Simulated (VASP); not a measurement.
Data:

```yaml
crystal:
  lattice:
    - [4.27997, 0.00000, 0.00000]
    - [-2.13999, 3.70657, 0.00000]
    - [0.00000, 0.00000, 5.25205]
  atoms:
    - { symbol: Ba, position: [0.00000, 0.00000, 0.00053] }
    - { symbol: Ga, position: [0.66667, 0.33333, 0.54248] }
    - { symbol: Si, position: [0.33333, 0.66667, 0.45877] }
    - { symbol: H, position: [0.66667, 0.33333, 0.87192] }
```

The numbers are results of r2SCAN meta-GGA, VASP's PBE PAW potentials (set 64) (plane waves; VASP 6.6.1), not measurements. Settings: 400 eV cut-off, 7×7×5 Γ-centred mesh, tetrahedra with Blöchl corrections, potentials Ba_sv Ga_d Si H.

The cores are frozen, which limits the accuracy of field gradients.

### Question
Give the principal components of the electric field gradient (V/Å²) and the asymmetry η at each nucleus.

### Answer

```csv
atom,Vxx,Vyy,Vzz,η
Ba1,-19.8,-19.7,39.5,0.00
Ga2,-20.2,-20.2,40.5,0.00
Si3,17.8,17.8,-35.7,0.00
H4,-1.9,-1.9,3.9,0.00
```

The structure comes from a computed database's BaGaSiH entry (P3m1); how it stands against other phases isn't given here. It was relaxed first.
